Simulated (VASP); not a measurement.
# TaBO3 (Pm-3m) in VASP: notebook

One crystal, TaBO3, is run at these levels: PBEsol; tasks: single point.

All numbers are computed with VASP 6.6.1; they aren't measurements. Logs are shortened: lines on timing, memory, paths and dates and some standing lists are left out, and cuts for length are marked.

## (1) Starting point

The structure is cubic, space group Pm-3m (No. 221). Conventional cell: a = 3.373 Å, b = 3.373 Å, c = 3.373 Å, α = 90.00°, β = 90.00°, γ = 90.00°. Around Ta (site symmetry m-3m) lie 12 O at 2.39 Å. Around B (site symmetry m-3m) lie 6 O at 1.69 Å. Around O (site symmetry 4/mmm) lie 2 B at 1.69 Å.

The cell was built by a generator and needn't be a form met in nature.

## (2) Single point, PBEsol

Input file INCAR:

```
SYSTEM = TaBO3
PREC = Accurate
ENCUT = 520
EDIFF = 1E-7
ISMEAR = -1
SIGMA = 0.02
LREAL = .FALSE.
LASPH = .TRUE.
NELM = 80
ALGO = Normal
ISIF = 2
LWAVE = .FALSE.
LCHARG = .TRUE.
GGA = PS
LELF = .TRUE.
LVHAR = .TRUE.
NBANDS = 24
```

Input file KPOINTS:

```
regular mesh
0
G
  7 7 7
  0 0 0
```

Input file POSCAR:

```
TaBO3
1.0
    3.3730527613      0.0000000000      0.0000000000
    0.0000000000      3.3730527613      0.0000000000
    0.0000000000      0.0000000000      3.3730527613
Ta B O
1 1 3
Direct
    0.0000000000      0.0000000000      0.0000000000
    0.5000000000      0.5000000000      0.5000000000
    0.5000000000      0.5000000000      0.0000000000
    0.0000000000      0.5000000000      0.5000000000
    0.5000000000      0.0000000000      0.5000000000
```

Potentials or basis: VASP PAW PBE potentials, release 64 (Ta_pv, B, O).

Command:

```console
$ cat potpaw_PBE.64/Ta_pv/POTCAR potpaw_PBE.64/B/POTCAR potpaw_PBE.64/O/POTCAR > POTCAR
$ mpirun -np 1 vasp_std > vasp.out
```

OUTCAR:

```text
SYSTEM = TaBO3
   PREC = Accurate
   ENCUT = 520
   EDIFF = 1E-7
   ISMEAR = -1
   LREAL = .FALSE.
   LASPH = .TRUE.
   NELM = 80
   ISIF = 2
   GGA = PS

 ion  position               nearest neighbor table
   1  0.000  0.000  0.000-   3 2.39   4 2.39   5 2.39   4 2.39   5 2.39   3 2.39   4 2.39   4 2.39
                             3 2.39   5 2.39   5 2.39   3 2.39
   2  0.500  0.500  0.500-   3 1.69   4 1.69   5 1.69   3 1.69   5 1.69   4 1.69
   3  0.500  0.500  0.000-   2 1.69   2 1.69   1 2.39   1 2.39   1 2.39   1 2.39
   4  0.000  0.500  0.500-   2 1.69   2 1.69   1 2.39   1 2.39   1 2.39   1 2.39
   5  0.500  0.000  0.500-   2 1.69   2 1.69   1 2.39   1 2.39   1 2.39   1 2.39

  LATTYP: Found a simple cubic cell.
 ALAT       =     3.3730527613

  Lattice vectors:

 A1 = (   3.3730527613,   0.0000000000,   0.0000000000)
 A2 = (   0.0000000000,   3.3730527613,   0.0000000000)
 A3 = (   0.0000000000,   0.0000000000,   3.3730527613)

Analysis of symmetry for initial positions (statically):
=====================================================================
 Subroutine PRICEL returns:
 Original cell was already a primitive cell.

 Routine SETGRP: Setting up the symmetry group for a
 simple cubic supercell.

 Subroutine GETGRP returns: Found 48 space group operations
[... 9 lines left out ...]

 Routine SETGRP: Setting up the symmetry group for a
 simple cubic supercell.

 Subroutine GETGRP returns: Found 48 space group operations
[... 11 lines left out ...]
                                     Primitive cell

  volume of cell :      38.3769

  direct lattice vectors                    reciprocal lattice vectors
     3.373052761  0.000000000  0.000000000     0.296467346  0.000000000  0.000000000
     0.000000000  3.373052761  0.000000000     0.000000000  0.296467346  0.000000000
     0.000000000  0.000000000  3.373052761     0.000000000  0.000000000  0.296467346

  length of vectors
     3.373052761  3.373052761  3.373052761     0.296467346  0.296467346  0.296467346

  position of ions in fractional coordinates (direct lattice)
     0.000000000  0.000000000  0.000000000
     0.500000000  0.500000000  0.500000000
     0.500000000  0.500000000  0.000000000
     0.000000000  0.500000000  0.500000000
     0.500000000  0.000000000  0.500000000

  ion indices of the primitive-cell ions
   primitive index   ion index
                 1           1
                 2           2
                 3           3
                 4           4
                 5           5

----------------------------------------------------------------------------------------

 KPOINTS: regular mesh

Automatic generation of k-mesh.
 Grid dimensions read from file:
 generate k-points for:    7    7    7

 Generating k-lattice:

  Cartesian coordinates                     Fractional coordinates (reciprocal lattice)
     0.042352478  0.000000000  0.000000000     0.142857143  0.000000000  0.000000000
     0.000000000  0.042352478  0.000000000     0.000000000  0.142857143  0.000000000
     0.000000000  0.000000000  0.042352478     0.000000000  0.000000000  0.142857143

  Length of vectors
     0.042352478  0.042352478  0.042352478

  Shift w.r.t. Gamma in fractional coordinates (k-lattice)
     0.000000000  0.000000000  0.000000000

 Subroutine IBZKPT returns following result:
 ===========================================

 Found     20 irreducible k-points:

 Following reciprocal coordinates:
            Coordinates               Weight
  0.000000  0.000000  0.000000      1.000000
  0.142857  0.000000  0.000000      6.000000
  0.285714  0.000000  0.000000      6.000000
  0.428571  0.000000  0.000000      6.000000
  0.142857  0.142857  0.000000     12.000000
  0.285714  0.142857  0.000000     24.000000
[... 12 lines left out ...]
  0.428571  0.428571  0.285714     24.000000
  0.428571  0.428571  0.428571      8.000000
   k-points           NKPTS =     20   k-points in BZ     NKDIM =     20   number of bands    NBANDS=     24
   number of dos      NEDOS =    301   number of ions     NIONS =      5
   total plane-waves  NPLWV =  21952
   dimension x,y,z NGX =    28 NGY =   28 NGZ =   28
   dimension x,y,z NGXF=    56 NGYF=   56 NGZF=   56
   ions per type =               1   1   3
   NGX,Y,Z   is equivalent  to a cutoff of  13.80, 13.80, 13.80 a.u.
   NGXF,Y,Z  is equivalent  to a cutoff of  27.60, 27.60, 27.60 a.u.
 SYSTEM =  TaBO3
   PREC   = accura    normal or accurate (medium, high low for compatibility)
   ISTART =      0    job   : 0-new  1-cont  2-samecut
   ICHARG =      2    charge: 1-file 2-atom 10-const
   ISPIN  =      1    spin polarized calculation?
   LNONCOLLINEAR =      F non collinear calculations
   LSORBIT =      F    spin-orbit coupling
   LASPH  =      T    aspherical Exc in radial PAW
   ENCUT  =  520.0 eV  38.22 Ry    6.18 a.u.   6.27  6.27  6.27*2*pi/ulx,y,z
   NELM   =     80;   NELMIN=  2; NELMDL= -5     # of ELM steps
   EDIFF  = 0.1E-06   stopping-criterion for ELM
   LREAL  =      F    real-space projection
   EDIFFG = 0.1E-05   stopping-criterion for IOM
   NSW    =      0    number of steps for IOM
   IBRION =     -1    ionic relax: 0-MD 1-quasi-New 2-CG
   NFREE  =      0    steps in history (QN), initial steepest desc. (CG)
   ISIF   =      2    stress and relaxation
   ISYM   =      2    0-nonsym 1-usesym 2-fastsym
   POTIM  = 0.5000    time-step for ionic-motion
   TEBEG  =    0.0;   TEEND  =   0.0 temperature during run
   PSTRESS=    0.0 pullay stress
   NELECT =      32.0000    total number of electrons
   NUPDOWN=      -1.0000    fix difference up-down
   EMIN   =  10.00;   EMAX   =-10.00  energy-range for DOS
   EFERMI =   0.00;   METHOD = LEGACY
   ISMEAR =    -1;   SIGMA  =   0.02  broadening in eV -4-tet -1-fermi 0-gaus
   EFERMI_NEDOS =   21; number of points for ismear=-14 and -15
   IALGO  =     38    algorithm
   IMIX   =      4    mixing-type and parameters
     AMIX     =   0.40;   BMIX     =  1.00
     AMIX_MAG =   1.60;   BMIX_MAG =  1.00
  volume/ion in A,a.u.               =       7.68        51.80
  Fermi-wavevector in a.u.,A,eV,Ry     =   1.540878  2.911838 32.304396  2.374306
  Thomas-Fermi vector in A             =   2.646903
   LORBIT       =      0    0 simple, 1 ext, 2 COOP (PROOUT), +10 PAW based schemes
   GGA     = PS    functional components
   LHFCALC =     F    Hartree Fock is set to
   AEXX    =    0.0000 exact exchange contribution
   IVDW    =     0    specifies the selected vdW correction
   LEPSILON=     F    determine dielectric tensor
   LRPA    =     F    only Hartree local field effects (RPA)
 non-spin polarized calculation
  energy-cutoff  :      520.00
  volume of cell :       38.38
 maximum number of plane-waves:      1042
 NGX is ok and might be reduce to    28
   NGX = 13   NGY = 13   NGZ = 13

 number of electron      31.9999991 magnetization

 Free energy of the ion-electron system (eV)
  ---------------------------------------------------
  ext. energy  EPLUGINS =         0.00000000
  ---------------------------------------------------
  free energy    TOTEN  =       -40.22507037 eV

  energy without entropy =      -40.22032995  energy(sigma->0) =      -40.22270016

 E-fermi :  10.5430     XC(G=0): -13.6213

 val. band max:       10.5340219543   @ k =   0.2857   0.2857   0.1429
 cond. band min:      10.6790002076   @ k =   0.2857   0.1429   0.0000
 fundamental gap:      0.1449782532
 Fermi energy:        10.5429753346

 k-point     1 :       0.0000    0.0000    0.0000
  band No.  band energies     occupation
      1     -26.4576      2.00000
      2     -26.4576      2.00000
      3     -26.4576      2.00000
      4     -15.2641      2.00000
      5     -10.3749      2.00000
      6     -10.3749      2.00000
[... 16 lines left out ...]
     23      21.6362      0.00000
     24      21.6362      0.00000

 k-point     2 :       0.1429    0.0000    0.0000
  band No.  band energies     occupation
      1     -26.5055      2.00000
      2     -26.4530      2.00000
      3     -26.4530      2.00000
      4     -15.0644      2.00000
      5     -10.6790      2.00000
      6     -10.3349      2.00000
[... 16 lines left out ...]
     23      20.8581      0.00000
     24      21.4330      0.00000

 k-point     3 :       0.2857    0.0000    0.0000
  band No.  band energies     occupation
      1     -26.6109      2.00000
      2     -26.4427      2.00000
      3     -26.4427      2.00000
      4     -14.5112      2.00000
      5     -11.4486      2.00000
      6     -10.2429      2.00000
[... 16 lines left out ...]
     23      18.9367      0.00000
     24      21.1088      0.00000

 k-point     4 :       0.4286    0.0000    0.0000
  band No.  band energies     occupation
      1     -26.6933      2.00000
      2     -26.4345      2.00000
      3     -26.4345      2.00000
      4     -13.7725      2.00000
      5     -12.3454      2.00000
      6     -10.1660      2.00000
[... 16 lines left out ...]
     23      16.8505      0.00000
     24      18.7490      0.00000

 k-point     5 :       0.1429    0.1429    0.0000
  band No.  band energies     occupation
      1     -26.5055      2.00000
      2     -26.4940      2.00000
      3     -26.4485      2.00000
      4     -14.8757      2.00000
      5     -10.7664      2.00000
      6     -10.4982      2.00000
[... 343 lines left out ...]
 k-point    18 :       0.4286    0.2857    0.2857
  band No.  band energies     occupation
      1     -26.6303      2.00000
      2     -26.5522      2.00000
      3     -26.5380      2.00000
      4     -12.9846      2.00000
      5     -12.0267      2.00000
      6     -11.5535      2.00000
[... 16 lines left out ...]
     23      16.2805      0.00000
     24      16.9950      0.00000

 k-point    19 :       0.4286    0.4286    0.2857
  band No.  band energies     occupation
      1     -26.6147      2.00000
      2     -26.6114      2.00000
      3     -26.5316      2.00000
      4     -12.6198      2.00000
      5     -12.0490      2.00000
      6     -11.9421      2.00000
[... 16 lines left out ...]
     23      15.1664      0.00000
     24      15.8436      0.00000

 k-point    20 :       0.4286    0.4286    0.4286
  band No.  band energies     occupation
      1     -26.5993      2.00000
      2     -26.5950      2.00000
      3     -26.5950      2.00000
      4     -12.3807      2.00000
      5     -12.1196      2.00000
      6     -12.1196      2.00000
[... 16 lines left out ...]
     23      14.4264      0.00000
     24      14.4264      0.00000

------------------------ aborting loop because EDIFF is reached ----------------------------------------

  FORCE on cell =-STRESS in cart. coord.  units (eV):
  Direction    XX          YY          ZZ          XY          YZ          ZX
  --------------------------------------------------------------------------------------
  -------------------------------------------------------------------------------------
  Total        0.1025811      0.1025811      0.1025811     -0.0000000     -0.0000000      0.0000000
  in kB        4.2826118      4.2826118      4.2826118     -0.0000000     -0.0000000      0.0000000
  external PRESSURE =       4.2826118 kB  Pullay stress =       0.0000000 kB

 VOLUME and BASIS-vectors are now :
 -----------------------------------------------------------------------------
  energy-cutoff  :      520.00
  volume of cell :       38.38
      direct lattice vectors                 reciprocal lattice vectors
     3.373052761  0.000000000  0.000000000     0.296467346  0.000000000  0.000000000
     0.000000000  3.373052761  0.000000000     0.000000000  0.296467346  0.000000000
     0.000000000  0.000000000  3.373052761     0.000000000  0.000000000  0.296467346

 POSITION                                       TOTAL-FORCE (eV/Angst)
 -----------------------------------------------------------------------------------
      0.00000      0.00000      0.00000         0.000000      0.000000      0.000000
      1.68653      1.68653      1.68653         0.000000      0.000000      0.000000
      1.68653      1.68653      0.00000         0.000000      0.000000      0.000000
      0.00000      1.68653      1.68653         0.000000      0.000000      0.000000
      1.68653      0.00000      1.68653         0.000000      0.000000      0.000000
 -----------------------------------------------------------------------------------
    total drift:                                0.000000      0.000000      0.000000

  FREE ENERGIE OF THE ION-ELECTRON SYSTEM (eV)
  ---------------------------------------------------
  free  energy   TOTEN  =       -40.2250703656 eV

  energy  without entropy=      -40.2203299495  energy(sigma->0) =      -40.22270016
```

Run time: 12 s. Hardware: 1 thread of Intel Xeon Platinum 8488C (Sapphire Rapids), shared host; peak memory 0.16 GiB.

Results:

```
Free energy            : -40.2251 eV
Pressure               : 0.4 GPa
Band gap on the k mesh : none (metal or under the smearing width)
```

Caveat: the PAW data sets were made with another functional, which shifts forces and pressure a little.

## (3) Single point, PBEsol

This run uses another cell than the first one, of 7.60 Å³/atom, 0.990 times its volume.

Input file INCAR:

```
  PREC = Accurate
  ENCUT = 520
  EDIFF = 1E-6
  ISMEAR = -1
  SIGMA = 0.02
  LREAL = F
  LASPH = T
  NELM = 60
  ALGO = Normal
  ISIF = 2
  LWAVE = F
  LCHARG = F
  GGA = PS
  NBANDS = 24
```

Input file KPOINTS:

```
regular mesh
0
Gamma
  7 7 7
```

Edit POSCAR of step 2 so:

```diff
@@ -2,5 +2,5 @@
 1.0
-    3.3730527613      0.0000000000      0.0000000000
-    0.0000000000      3.3730527613      0.0000000000
-    0.0000000000      0.0000000000      3.3730527613
+    3.3617715641      0.0000000000      0.0000000000
+    0.0000000000      3.3617715641      0.0000000000
+    0.0000000000      0.0000000000      3.3617715641
 Ta B O
```

Potentials or basis: VASP PAW PBE potentials, release 64 (Ta_pv, B, O).

Command:

```console
$ cat potpaw_PBE.64/Ta_pv/POTCAR potpaw_PBE.64/B/POTCAR potpaw_PBE.64/O/POTCAR > POTCAR
$ mpirun -np 1 vasp_std > vasp.out
```

It took 10 s on 1 thread of Intel Xeon Platinum 8488C (Sapphire Rapids), shared host; peak memory 0.16 GiB.

The run converged. Its results:

```yaml
Free_energy: -40.2195 eV
Pressure: 3.6 GPa
Band_gap_on_the_k_mesh: none (metal or under the smearing width)
```

Levels at points of the mesh, in eV from the Fermi level:
| k point | band 12 | band 13 | band 14 | band 15 | band 16 | band 17 | band 18 | band 19 | band 20 | band 21 |
| --- | --- | --- | --- | --- | --- | --- | --- | --- | --- | --- |
| (0.00, 0.00, 0.00) | -6.17 | -5.21 | -5.21 | -5.21 | -2.58 | -2.58 | -1.11 | -0.74 | -0.74 | -0.74 |

Caveat: the PAW data sets were made with another functional, which shifts forces and pressure a little. The run has no spin-orbit coupling, so splittings on Ta are missing.
